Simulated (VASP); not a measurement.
A convergence study with VASP on ZrO$_{2}$ (space group Fm-3m): one setting is varied, all else stays as given below, so the limit is that of these other settings.

```
CELL_PARAMETERS angstrom
      0.00000     2.55773     2.55773
      2.55773     0.00000     2.55773
      2.55773     2.55773     0.00000
ATOMIC_POSITIONS crystal
  Zr 0.00000 0.00000 0.00000
  O  0.25000 0.25000 0.25000
  O  0.75000 0.75000 0.75000
```

Computed with PBE GGA, VASP's PBE PAW potentials (set 64) (plane waves; VASP 6.6.1). The tightest run used: 400 eV cut-off, 11×11×11 Γ-centred mesh, Gaussian smearing of 0.010 eV, potentials Zr_sv O.

### Question
The settings run are 3×3×3 mesh; 4×4×4 mesh; 5×5×5 mesh; 6×6×6 mesh; 7×7×7 mesh; 9×9×9 mesh; 11×11×11 mesh. From which on does the highest Γ mode (without LO–TO splitting, so the LO mode isn't counted) stay within 1 cm⁻¹ of the tightest run?

### Answer
From 4×4×4 mesh on: it is off by 0.3 there and by no more than 1 in any finer run, while 3×3×3 mesh is off by 6.1.
```
setting        highest Γ mode (cm⁻¹)  irreducible k-points  difference judged (cm⁻¹)
-------------  ---------------------  --------------------  ------------------------
3×3×3 mesh                     541.5                     4                       6.1
4×4×4 mesh                     547.3                     8                       0.3
5×5×5 mesh                     547.8                    10                       0.2
6×6×6 mesh                     547.6                    16                       0.0
7×7×7 mesh                     547.7                    20                       0.1
9×9×9 mesh                     547.7                    35                       0.2
11×11×11 mesh                  547.6                    56                       0.0
```

Left out are rungs that failed or repeat a setting and relaxations that didn't move; long series are thinned to 24 rows.

The structure is a typed ZrO2 crystal (space group no. 225). The cell was not relaxed at this level.
